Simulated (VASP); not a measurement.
All values below come from r2SCAN meta-GGA, VASP's PBE PAW potentials (set 64) (plane waves; VASP 6.6.1).

VASP input:

INCAR:
```
ALGO  =  Normal
EDIFF  =  1E-7
ENCUT  =  400
ISIF  =  2
ISMEAR  =  -5
LASPH  =  .True.
LCHARG  =  .False.
LEFG  =  .True.
LMIXTAU  =  .True.
LORBIT  =  11
LREAL  =  .False.
LWAVE  =  .False.
METAGGA  =  R2SCAN
NEDOS  =  601
NELM  =  100
PREC  =  Accurate
SYSTEM  =  Mg2Si
```

POSCAR:
```
Mg2Si
1
    6.9919356392     0.0000000000     0.0000000000
   -0.0000000000     4.1809134820     0.0000000000
    0.0000000000     0.0000000000     7.9821267129
Mg Si
8 4
Direct
  0.0322850120   0.2500000000   0.8347434662
  0.9677149880   0.7500000000   0.1652565338
  0.4677149880   0.7500000000   0.3347434662
  0.5322850120   0.2500000000   0.6652565338
  0.1397469155   0.2500000000   0.4392539145
  0.8602530845   0.7500000000   0.5607460855
  0.3602530845   0.7500000000   0.9392539145
  0.6397469155   0.2500000000   0.0607460855
  0.2531903192   0.2500000000   0.1249745086
  0.7468096808   0.7500000000   0.8750254914
  0.2468096808   0.7500000000   0.6249745086
  0.7531903192   0.2500000000   0.3750254914
```

File KPOINTS:
```
Regular mesh
0
G
5 8 5
0 0 0
```

KPOINTS_OPT:
```
k-points along high-symmetry lines
5
Line-mode
Reciprocal
  0.000000   0.000000   0.000000 ! GAMMA
  0.500000   0.000000   0.000000 ! X

  0.500000   0.000000   0.000000 ! X
  0.500000   0.500000   0.000000 ! S

  0.500000   0.500000   0.000000 ! S
  0.000000   0.500000   0.000000 ! Y

  0.000000   0.500000   0.000000 ! Y
  0.000000   0.000000   0.000000 ! GAMMA

  0.000000   0.000000   0.000000 ! GAMMA
  0.000000   0.000000   0.500000 ! Z

  0.000000   0.000000   0.500000 ! Z
  0.500000   0.000000   0.500000 ! U

  0.500000   0.000000   0.500000 ! U
  0.500000   0.500000   0.500000 ! R

  0.500000   0.500000   0.500000 ! R
  0.000000   0.500000   0.500000 ! T

  0.000000   0.500000   0.500000 ! T
  0.000000   0.000000   0.500000 ! Z

  0.500000   0.000000   0.000000 ! X
  0.500000   0.000000   0.500000 ! U

  0.000000   0.500000   0.000000 ! Y
  0.000000   0.500000   0.500000 ! T

  0.500000   0.500000   0.000000 ! S
  0.500000   0.500000   0.500000 ! R
```

POTCAR, in this order: Mg Si (PBE.64 set). Program: vasp_std.

The run wrote:

File OSZICAR:
```
       N       E                     dE             d eps       ncg     rms          rms(c)
DAV:   1     0.138406720859E+02    0.13841E+02   -0.95258E+03  2070   0.914E+02
DAV:   2    -0.693004810997E+02   -0.83141E+02   -0.77917E+02  2688   0.127E+02
DAV:   3    -0.737118643418E+02   -0.44114E+01   -0.43317E+01  2704   0.276E+01
DAV:   4    -0.737894285846E+02   -0.77564E-01   -0.77799E-01  2497   0.444E+00
DAV:   5    -0.737915595633E+02   -0.21310E-02   -0.21551E-02  2743   0.703E-01    0.812E+00
DAV:   6    -0.706587396161E+02    0.31328E+01   -0.34362E+00  2273   0.667E+00    0.529E+00
DAV:   7    -0.692905444902E+02    0.13682E+01   -0.10165E+00  2518   0.525E+00    0.280E+00
DAV:   8    -0.698011681957E+02   -0.51062E+00   -0.10883E+00  2351   0.519E+00    0.134E+00
DAV:   9    -0.696442185020E+02    0.15695E+00   -0.29442E-01  2231   0.287E+00    0.349E-01
DAV:  10    -0.696569214411E+02   -0.12703E-01   -0.23899E-02  2512   0.872E-01    0.187E-01
DAV:  11    -0.696594545741E+02   -0.25331E-02   -0.20231E-02  2343   0.741E-01    0.609E-02
DAV:  12    -0.696591859181E+02    0.26866E-03   -0.20810E-03  2658   0.295E-01    0.872E-02
DAV:  13    -0.696593725309E+02   -0.18661E-03   -0.13560E-04  2455   0.913E-02    0.346E-02
DAV:  14    -0.696601764858E+02   -0.80395E-03   -0.16759E-03  2252   0.257E-01    0.225E-02
DAV:  15    -0.696603121179E+02   -0.13563E-03   -0.36645E-04  2329   0.121E-01    0.671E-03
DAV:  16    -0.696602706220E+02    0.41496E-04   -0.18462E-05  2630   0.339E-02    0.379E-03
DAV:  17    -0.696602738361E+02   -0.32141E-05   -0.65981E-06  2441   0.148E-02    0.138E-03
DAV:  18    -0.696602594175E+02    0.14419E-04   -0.44593E-06  2567   0.148E-02    0.935E-04
DAV:  19    -0.696602597769E+02   -0.35939E-06   -0.51085E-07  2504   0.582E-03    0.550E-04
DAV:  20    -0.696602599751E+02   -0.19822E-06   -0.16698E-07  1602   0.364E-03    0.465E-04
DAV:  21    -0.696602598823E+02    0.92819E-07   -0.81966E-09  1399   0.574E-04
   1 F= -.69660260E+02 E0= -.69660260E+02  d E =0.000000E+00
       N       E                     dE             ncg
       N       E                     dE             ncg
```

OUTCAR:
```
------------------------ aborting loop because EDIFF is reached ----------------------------------------
  FORCE on cell =-STRESS in cart. coord.  units (eV):
  Direction    XX          YY          ZZ          XY          YZ          ZX
  --------------------------------------------------------------------------------------
  Total       -0.0894022      0.2519408     -0.0147774      0.0000000      0.0000000      0.0000000
  in kB       -0.6138631      1.7299038     -0.1014662      0.0000000      0.0000000      0.0000000
  external PRESSURE =       0.3381915 kB  Pullay stress =       0.0000000 kB
  volume of cell :      233.34
      direct lattice vectors                 reciprocal lattice vectors
     6.991935639  0.000000000  0.000000000     0.143021911  0.000000000  0.000000000
     0.000000000  4.180913482  0.000000000     0.000000000  0.239182180  0.000000000
     0.000000000  0.000000000  7.982126713     0.000000000  0.000000000  0.125279895
 POSITION                                       TOTAL-FORCE (eV/Angst)
 -----------------------------------------------------------------------------------
      0.22573      1.04523      6.66303         0.001019     -0.000000     -0.003315
      6.76620      3.13569      1.31910        -0.001019      0.000000      0.003315
      3.27023      3.13569      2.67196        -0.001019     -0.000000     -0.003315
      3.72170      1.04523      5.31016         0.001019     -0.000000      0.003315
      0.97710      1.04523      3.50618         0.014457     -0.000000     -0.010963
      6.01483      3.13569      4.47595        -0.014457     -0.000000      0.010963
      2.51887      3.13569      7.49724        -0.014457     -0.000000     -0.010963
      4.47307      1.04523      0.48488         0.014457     -0.000000      0.010963
      1.77029      1.04523      0.99756         0.000982     -0.000000     -0.010312
      5.22165      3.13569      6.98456        -0.000982      0.000000      0.010312
      1.72568      3.13569      4.98863        -0.000982     -0.000000     -0.010312
      5.26626      1.04523      2.99350         0.000982      0.000000      0.010312
 -----------------------------------------------------------------------------------
    total drift:                               -0.000000     -0.000000     -0.000000
  FREE ENERGIE OF THE ION-ELECTRON SYSTEM (eV)
  ---------------------------------------------------
  free  energy   TOTEN  =       -69.6602598823 eV

  energy  without entropy=      -69.6602598823  energy(sigma->0) =      -69.66025988

 total charge

# of ion       s       p       d       tot
------------------------------------------
    1        0.156   0.118   0.021   0.295
    2        0.156   0.118   0.021   0.295
    3        0.156   0.118   0.021   0.295
    4        0.156   0.118   0.021   0.295
    5        0.177   0.165   0.029   0.371
    6        0.177   0.165   0.029   0.371
    7        0.177   0.165   0.029   0.371
    8        0.177   0.165   0.029   0.371
    9        0.764   0.954   0.000   1.718
   10        0.764   0.954   0.000   1.718
   11        0.764   0.954   0.000   1.718
   12        0.764   0.954   0.000   1.718
--------------------------------------------------
tot          4.391   4.945   0.200   9.535
```
(Selected blocks of OUTCAR.)

For a metal the tetrahedron method with Blöchl corrections gives inexact stress and forces.

The structure comes from a computed database's Mg2Si entry (Pnma); how it stands against other phases isn't given here. It was relaxed first.
